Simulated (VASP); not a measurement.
Given:

```
CELL_PARAMETERS angstrom
      0.00000     3.02946     2.97699
      3.11731     0.00000     2.97699
      3.11731     3.02946     0.00000
ATOMIC_POSITIONS crystal
  Sr 0.00000 0.00000 0.00000
```

Calculation: PBE GGA, VASP's PBE PAW potentials (set 64) (plane waves; VASP 6.6.1). Numerical set-up: 400 eV cut-off, 9×9×9 Γ-centred mesh, first-order Methfessel-Paxton smearing of 0.10 eV, potentials Sr_sv.

Q: What does the run give for the energy per atom (σ→0), band gap (on the k-mesh) with the smallest direct gap where there is one?

A: 
- band gap (on the k-mesh) = none (metal, semimetal or under 0.01 eV)
- energy per atom (σ→0) = -157.4 kJ/mol of atoms

The absolute energy has meaning only against runs of the same code, potentials and settings.

The compound is Sr in the fcc structure. The cell was not relaxed at this level, and the lattice is strained from cubic to face-centred orthorhombic.
